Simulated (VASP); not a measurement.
The input files of a VASP run:

### POSCAR
```
Ho
1
    1.8258000000    -3.1623780000     0.0000000000
    1.8258000000     3.1623780000     0.0000000000
    0.0000000000     0.0000000000     5.7324000000
Ho
2
Direct
  0.3333330000   0.6666670000   0.2500000000
  0.6666670000   0.3333330000   0.7500000000
```

File KPOINTS:
```
Automatic mesh
0
Gamma
9 9 5
0 0 0
```

INCAR:
```
SYSTEM = Ho
PREC = Accurate
ENCUT = 400
EDIFF = 1E-6
NELM = 100
ALGO = Normal
LREAL = .FALSE.
LASPH = .TRUE.
ISMEAR = 1
SIGMA = 0.1
GGA = PE
LMAXMIX = 6
LWAVE = .FALSE.
LCHARG = .FALSE.
ISIF = 2
```

POTCAR, in this order: Ho_3 (PBE.64 set). Program: vasp_gam.

Output of the run:

### standard output
```
 POSCAR found type information on POSCAR Ho
 POSCAR found :  1 types and       2 ions
 Reading from existing POTCAR
 Reading from existing POTCAR
 LDA part: xc-table for (Slater+PW92), standard interpolation

 -----------------------------------------------------------------------------
|                                                                             |
|     EEEEEEE  RRRRRR   RRRRRR   OOOOOOO  RRRRRR      ###     ###     ###     |
|     E        R     R  R     R  O     O  R     R     ###     ###     ###     |
|     E        R     R  R     R  O     O  R     R     ###     ###     ###     |
|     EEEEE    RRRRRR   RRRRRR   O     O  RRRRRR       #       #       #      |
|     E        R   R    R   R    O     O  R   R                               |
|     E        R    R   R    R   O     O  R    R      ###     ###     ###     |
|     EEEEEEE  R     R  R     R  OOOOOOO  R     R     ###     ###     ###     |
|                                                                             |
|     You are using the Gamma-point-only version with more than one           |
|     k-point or some other non-Gamma k-point.                                |
|                                                                             |
|       ---->  I REFUSE TO CONTINUE WITH THIS SICK JOB ... BYE!!! <----       |
|                                                                             |
 -----------------------------------------------------------------------------
```

Problem. Read the log: what went wrong, and how is it fixed?

Solution. The cause: the Γ-only program was given a k-mesh. VASP stops with an error: You are using the Gamma-point-only version with more than one k-point or some other non-Gamma k-point. ----> I REFUSE TO CONTINUE WITH THIS SICK JOB ... BYE!!! <---- To mend it, run vasp_std.

The mended run (PBE GGA, plane waves, VASP's PBE PAW potentials (set 64)) converges, and its OSZICAR ends with
```
   1 F= -.90011441E+01 E0= -.90012981E+01  d E =0.462131E-03
```

The crystal is Ho metal in the hcp structure. The cell was not relaxed at this level. The 4f electrons are frozen in the core of the lanthanide potential, so 4f levels and their magnetism are missing.
